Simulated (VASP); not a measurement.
# NiO with PBE + D3(BJ) + U: from relaxation to properties, part 2 of 10

What structure does NiO take at this level, and what are its properties? The start is a cell from a database of measured crystal structures.

VASP 6.6.1, plane waves and PAW; the level of theory is named at each step.

So far, gap on the k-mesh (eV): step 2 (magnetic order: ferromagnetic) 1.92.

## (3) Magnetic order: antiferromagnetic, q = (0, 0, 1/2)

This step: PBE with D3(BJ), DFT+U (Ni d 5 eV), spin-polarised from an antiferromagnetic start; plane waves and PAW (Ni, O) (VASP 6.6.1).

System of this step: NiO. The structure is cubic, space group Fm-3m (No. 225). The conventional cell has a = 4.172 Å, b = 4.172 Å, c = 4.172 Å, α = 90.00°, β = 90.00°, γ = 90.00°. Ni has 6 O at 2.09 Å nearest. Nearest to O lie 6 Ni at 2.09 Å. Farther neighbours and most contacts between anions are not listed.

Next, a pattern with opposite moments, which needs a doubled cell; q is given in the reciprocal vectors of the primitive cell.

File INCAR:

```
SYSTEM = NiO
PREC = Accurate
ENCUT = 520
EDIFF = 1E-06
NELM = 100
ISMEAR = 0
SIGMA = 0.05
LREAL = .FALSE.
ALGO = Normal
GGA = PE
IVDW = 12
NBANDS = 24
ISPIN = 2
MAGMOM = 1 -1 0 0
LDAU = .TRUE.
LDAUTYPE = 2
LDAUL = 2 -1
LDAUU = 5 0
LDAUJ = 0 0
LDAUPRINT = 1
LASPH = .TRUE.
LMAXMIX = 4
LORBIT = 11
LWAVE = .FALSE.
LCHARG = .FALSE.
KPAR = 4
ISIF = 2
```

File POSCAR:

```
NiO
1.0
    0.0000000000      2.0859016414      2.0859016414
    2.0859016414      0.0000000000      2.0859016414
    4.1718032828      4.1718032828      0.0000000000
Ni O
2 2
Direct
    0.0000000000      0.0000000000      0.0000000000
    0.0000000000      0.0000000000      0.5000000000
    0.5000000000      0.5000000000      0.2500000000
    0.5000000000      0.5000000000      0.7500000000
```

File KPOINTS:

```
Automatic mesh
0
Gamma
9 9 9
0 0 0
```

Potentials, in the order of the species: Ni and O (PBE family, release 64).

On the command line:

```
$ mpirun -np 4 vasp_std
```

Log:

```text
[banner, memory and clock lines left out]
running    4 mpi-ranks, on    1 nodes
 distrk:  each k-point on    1 cores,    4 groups
 distr:  one band on    1 cores,    1 groups

 POSCAR found type information on POSCAR NiO
 POSCAR found :  2 types and       4 ions
 LDA part: xc-table for (Slater+PW92), standard interpolation
 POSCAR, INCAR and KPOINTS ok, starting setup
 FFT: planning ... GRIDC
 FFT: planning ... GRID_SOFT
 FFT: planning ... GRID
 WAVECAR not read
 entering main loop
       N       E                     dE             d eps       ncg     rms          rms(c)
DAV:   1     0.248618227856E+03    0.24862E+03   -0.15342E+04  8376   0.178E+03
DAV:   2     0.337464861694E+01   -0.24524E+03   -0.22297E+03  8752   0.361E+02
DAV:   3    -0.197979428476E+02   -0.23173E+02   -0.22332E+02  9408   0.129E+02
DAV:   4    -0.201808044299E+02   -0.38286E+00   -0.38246E+00  9080   0.169E+01
DAV:   5    -0.201896371512E+02   -0.88327E-02   -0.88325E-02  9800   0.246E+00    0.218E+01
DAV:   6    -0.197667652799E+02    0.42287E+00   -0.18687E+01 12104   0.998E+01    0.226E+01
DAV:   7    -0.205684790278E+02   -0.80171E+00   -0.41576E+00  9864   0.373E+01    0.116E+01
DAV:   8    -0.207826387613E+02   -0.21416E+00   -0.66890E-01 11424   0.135E+01    0.841E+00
DAV:   9    -0.208682128413E+02   -0.85574E-01   -0.10458E-01 10328   0.130E+01    0.121E+00
DAV:  10    -0.208741910503E+02   -0.59782E-02   -0.60945E-02 12240   0.384E+00    0.453E-01
DAV:  11    -0.208755445253E+02   -0.13535E-02   -0.11376E-02  9024   0.188E+00    0.149E-01
DAV:  12    -0.208758495108E+02   -0.30499E-03   -0.85296E-04  9320   0.330E-01    0.705E-02
DAV:  13    -0.208759589977E+02   -0.10949E-03   -0.17029E-04 11136   0.214E-01    0.268E-02
DAV:  14    -0.208759724802E+02   -0.13483E-04   -0.55604E-05  8808   0.816E-02    0.121E-02
DAV:  15    -0.208759737130E+02   -0.12327E-05   -0.22011E-06  7904   0.216E-02    0.533E-03
DAV:  16    -0.208759740499E+02   -0.33690E-06   -0.57447E-07  4832   0.145E-02
   1 F= -.21941246E+02 E0= -.21941246E+02  d E =-.213727E-17  mag=     0.0000
```

It took 21 s on 4 MPI ranks of Intel Xeon 6975P-C (Granite Rapids), shared host; peak memory 1.1 GiB; 76 s of CPU time.

OUTCAR, selected parts (step 3):

```text
  LATTYP: Found a trigonal (rhomboedric) cell.
 ALAT       =     5.1093946751
 COS(alpha) =     0.8333333333

 Subroutine GETGRP returns: Found 12 space group operations
 (whereof 12 operations were pure point group operations)

The static configuration has the point symmetry D_3d.

 Found     85 irreducible k-points:

   k-points           NKPTS =     85   k-points in BZ     NKDIM =     85   number of bands    NBANDS=     24

   dimension x,y,z NGX =    24 NGY =   24 NGZ =   48
   dimension x,y,z NGXF=    48 NGYF=   48 NGZF=   96

   ENCUT  =  520.0 eV  38.22 Ry    6.18 a.u.   5.48  5.48 10.97*2*pi/ulx,y,z

   NELECT =      32.0000    total number of electrons

atom =   1  type =  1  l = 2

 onsite density matrix

spin component  1

  0.9800 -0.0000 -0.0000 -0.0000 -0.0000
 -0.0000  0.9800 -0.0000  0.0000  0.0000
 -0.0000 -0.0000  1.0237 -0.0000 -0.0000
 -0.0000  0.0000 -0.0000  0.9800 -0.0000
 -0.0000  0.0000 -0.0000 -0.0000  1.0237

spin component  2

  0.9776 -0.0000  0.0004 -0.0000  0.0000
 -0.0000  0.9776  0.0002  0.0000 -0.0004
  0.0004  0.0002  0.1763  0.0002  0.0000
 -0.0000  0.0000  0.0002  0.9776  0.0004
  0.0000 -0.0004  0.0000  0.0004  0.1763

 occupancies and eigenvectors

  o =  0.1763  v =  0.0000  0.0000  0.0000  0.0000  0.0000 -0.0005 -0.0003  0.9999 -0.0003 -0.0127      0.0000  0.0000  0.0000  0.0000  0.0000  0.0000  0.0000  0.0000  0.0000  0.0000
  o =  0.1763  v =  0.0000  0.0000  0.0000  0.0000  0.0000 -0.0000  0.0004  0.0127 -0.0004  0.9999      0.0000  0.0000  0.0000  0.0000  0.0000  0.0000  0.0000  0.0000  0.0000  0.0000
  o =  0.9776  v =  0.0000  0.0000  0.0000  0.0000  0.0000  0.8119  0.4812  0.0006  0.3307 -0.0001      0.0000  0.0000  0.0000  0.0000  0.0000  0.0000  0.0000  0.0000  0.0000  0.0000
  o =  0.9776  v =  0.0000  0.0000  0.0000  0.0000  0.0000 -0.0869  0.6597 -0.0001 -0.7465 -0.0006      0.0000  0.0000  0.0000  0.0000  0.0000  0.0000  0.0000  0.0000  0.0000  0.0000
  o =  0.9777  v =  0.0000  0.0000  0.0000  0.0000  0.0000 -0.5774  0.5774  0.0000  0.5774  0.0000      0.0000  0.0000  0.0000  0.0000  0.0000  0.0000  0.0000  0.0000  0.0000  0.0000
  o =  0.9800  v =  0.4345  0.8159  0.0003 -0.3814 -0.0005  0.0000  0.0000  0.0000  0.0000  0.0000      0.0000  0.0000  0.0000  0.0000  0.0000  0.0000  0.0000  0.0000  0.0000  0.0000
  o =  0.9800  v =  0.6913 -0.0306  0.0005  0.7219  0.0003  0.0000  0.0000  0.0000  0.0000  0.0000      0.0000  0.0000  0.0000  0.0000  0.0000  0.0000  0.0000  0.0000  0.0000  0.0000
  o =  0.9801  v = -0.5774  0.5774 -0.0000  0.5774  0.0000  0.0000  0.0000  0.0000  0.0000  0.0000      0.0000  0.0000  0.0000  0.0000  0.0000  0.0000  0.0000  0.0000  0.0000  0.0000
  o =  1.0237  v =  0.0000  0.0004 -0.0000 -0.0004  1.0000  0.0000  0.0000  0.0000  0.0000  0.0000      0.0000  0.0000  0.0000  0.0000  0.0000  0.0000  0.0000  0.0000  0.0000  0.0000
  o =  1.0237  v =  0.0005  0.0002 -1.0000  0.0002 -0.0000  0.0000  0.0000  0.0000  0.0000  0.0000      0.0000  0.0000  0.0000  0.0000  0.0000  0.0000  0.0000  0.0000  0.0000  0.0000

atom =   2  type =  1  l = 2

 onsite density matrix

spin component  1

  0.9776 -0.0000  0.0004 -0.0000 -0.0000
 -0.0000  0.9776  0.0002  0.0000 -0.0004
  0.0004  0.0002  0.1763  0.0002  0.0000
 -0.0000  0.0000  0.0002  0.9776  0.0004
 -0.0000 -0.0004  0.0000  0.0004  0.1763

spin component  2

 occupancies and eigenvectors

  o =  0.1763  v = -0.0005 -0.0003  0.9999 -0.0003 -0.0108  0.0000  0.0000  0.0000  0.0000  0.0000      0.0000  0.0000  0.0000  0.0000  0.0000  0.0000  0.0000  0.0000  0.0000  0.0000
  o =  0.1763  v = -0.0000  0.0004  0.0108 -0.0004  0.9999  0.0000  0.0000  0.0000  0.0000  0.0000      0.0000  0.0000  0.0000  0.0000  0.0000  0.0000  0.0000  0.0000  0.0000  0.0000
  o =  0.9776  v =  0.7668  0.6264  0.0006  0.1404 -0.0002  0.0000  0.0000  0.0000  0.0000  0.0000      0.0000  0.0000  0.0000  0.0000  0.0000  0.0000  0.0000  0.0000  0.0000  0.0000
  o =  0.9776  v = -0.2806  0.5238 -0.0002 -0.8043 -0.0006  0.0000  0.0000  0.0000  0.0000  0.0000      0.0000  0.0000  0.0000  0.0000  0.0000  0.0000  0.0000  0.0000  0.0000  0.0000
  o =  0.9777  v = -0.5774  0.5774  0.0000  0.5774  0.0000  0.0000  0.0000  0.0000  0.0000  0.0000      0.0000  0.0000  0.0000  0.0000  0.0000  0.0000  0.0000  0.0000  0.0000  0.0000
  o =  0.9800  v =  0.0000  0.0000  0.0000  0.0000  0.0000  0.2221  0.7915  0.0002 -0.5694 -0.0005      0.0000  0.0000  0.0000  0.0000  0.0000  0.0000  0.0000  0.0000  0.0000  0.0000
  o =  0.9800  v =  0.0000  0.0000  0.0000  0.0000  0.0000  0.7857  0.2005  0.0005  0.5852  0.0002      0.0000  0.0000  0.0000  0.0000  0.0000  0.0000  0.0000  0.0000  0.0000  0.0000
  o =  0.9801  v =  0.0000  0.0000  0.0000  0.0000  0.0000 -0.5774  0.5774  0.0000  0.5774  0.0000      0.0000  0.0000  0.0000  0.0000  0.0000  0.0000  0.0000  0.0000  0.0000  0.0000
  o =  1.0237  v =  0.0000  0.0000  0.0000  0.0000  0.0000  0.0000  0.0004 -0.0000 -0.0004  1.0000      0.0000  0.0000  0.0000  0.0000  0.0000  0.0000  0.0000  0.0000  0.0000  0.0000
  o =  1.0237  v =  0.0000  0.0000  0.0000  0.0000  0.0000  0.0005  0.0002 -1.0000  0.0002 -0.0000      0.0000  0.0000  0.0000  0.0000  0.0000  0.0000  0.0000  0.0000  0.0000  0.0000

 E-fermi :   6.7140

 spin component 1
 k-point     1 :       0.0000    0.0000    0.0000
  band No.  band energies     occupation
    ...
     12       5.4613      1.00000
     13       5.4613      1.00000
     14       5.4656      1.00000
     15       5.6383      1.00000
     16       5.6385      1.00000
     17       9.7624      0.00000
     18      10.3624      0.00000
     19      10.3629      0.00000
     20      13.6930      0.00000
     21      18.2465      0.00000
    ...

 k-point     2 :       0.1111    0.0000    0.0000
  band No.  band energies     occupation
    ...
     12       4.9341      1.00000
     13       4.9984      1.00000
     14       5.0557      1.00000
     15       5.9803      1.00000
     16       6.0842      1.00000
     17      10.1956      0.00000
     18      10.2689      0.00000
     19      10.6227      0.00000
     20      14.4245      0.00000
     21      18.0771      0.00000
    ...

 k-point     3 :       0.2222    0.0000    0.0000
  band No.  band energies     occupation
    ...
     12       4.6283      1.00000
     13       4.7125      1.00000
     14       4.8007      1.00000
     15       6.0902      1.00000
     16       6.2881      1.00000
     17      10.1660      0.00000
     18      10.1823      0.00000
     19      12.1606      0.00000
     20      15.5873      0.00000
     21      17.7618      0.00000
    ...

 k-point     4 :       0.3333    0.0000    0.0000
  band No.  band energies     occupation
    ...
     12       4.4083      1.00000
     13       4.5476      1.00000
     14       4.8138      1.00000
     15       6.0072      1.00000
     16       6.0805      1.00000
     17      10.3124      0.00000
     18      10.4141      0.00000
     19      13.3176      0.00000
     20      15.2261      0.00000
     21      18.3702      0.00000
    ...

 Edisp (eV)   -1.06527

  Total      -0.23211    -0.23211    -0.23211    -0.02128     0.02128     0.02128
  in kB     -10.24392   -10.24392   -10.24392    -0.93934     0.93934     0.93934
  external pressure =      -10.24 kB  Pullay stress =        0.00 kB

  energy-cutoff  :      520.00
  volume of cell :       36.30
      direct lattice vectors                 reciprocal lattice vectors
     0.000000000  2.085901641  2.085901641    -0.239704495  0.239704495  0.239704495
     2.085901641  0.000000000  2.085901641     0.239704495 -0.239704495  0.239704495
     4.171803283  4.171803283  0.000000000     0.119852248  0.119852248 -0.119852248

 POSITION                                       TOTAL-FORCE (eV/Angst)
 -----------------------------------------------------------------------------------
      0.00000      0.00000      0.00000        -0.000000     -0.000000      0.000000
      2.08590      2.08590      0.00000        -0.000000      0.000000      0.000000
      2.08590      2.08590      2.08590         0.000000      0.000000      0.000000
      4.17180      4.17180      2.08590        -0.000000     -0.000000     -0.000000
 -----------------------------------------------------------------------------------
    total drift:                                0.000000     -0.000000     -0.000000

  FREE ENERGIE OF THE ION-ELECTRON SYSTEM (eV)
  ---------------------------------------------------
  free  energy   TOTEN  =       -21.9412455843 eV

  energy  without entropy=      -21.9412455843  energy(sigma->0) =      -21.94124558

 total charge
# of ion       s       p       d       tot
------------------------------------------
    1        0.341   0.422   8.246   9.008
    2        0.341   0.422   8.246   9.008
    3        1.551   3.467   0.000   5.018
    4        1.551   3.467   0.000   5.018
--------------------------------------------------
tot          3.784   7.777  16.492  28.053

 magnetization (x)
# of ion       s       p       d       tot
------------------------------------------
    1       -0.004  -0.008   1.701   1.689
    2        0.004   0.008  -1.701  -1.689
    3        0.000   0.000   0.000   0.000
    4        0.000   0.000   0.000   0.000
--------------------------------------------------
tot          0.000   0.000   0.000   0.000

[... 6 further parts left out ...]
```

Numbers from this step:

- SCF cycles: 16
- electrons: 32
- bands: 24
- irreducible k-points: 85
- symmetry operations: 12
- free energy (TOTEN): -21.94 eV
- Fermi energy: 6.714 eV
- pressure: -1.024 GPa
- valence top at k: 0, 0, 0.4444
- conduction bottom at k: 0.2222, 0.2222, 0
- least direct gap at k: -0.1111, 0, 0.3333
- gap on the k-mesh: 3.161 eV
- least direct gap on the k-mesh: 3.582 eV

Spin moment in the PAW sphere by atom:

```tsv
atom	spin moment in the PAW sphere (μB)
Ni1	1.69
Ni2	-1.69
O3	0.00
O4	0.00
```

The energy lies -51.6 meV an atom from the first pattern. The run ends antiferromagnetic with a largest moment of 1.69 μB, and the mesh shows a gap of 3.16 eV.

[end of part 2 of 10]

[Lines on the potential files, build, host, timing and source positions are cut from VASP's logs without a mark.]

[Logs are printed without paths, hosts, clocks, repeated set-up lines and the standing remarks that a program may print on its own settings, such as how far it seeks lower states.]

[Hosts, paths, dates, database ids (printed as entryN), source tags and the programs' standing remarks are cut or masked in the printed files.]

[A measured line is paired with the nearest computed mode of its activity, which favours agreement.]

[In band tables of VASP the shares of atoms and orbitals are scaled to a sum of 1 inside the atoms' spheres.]
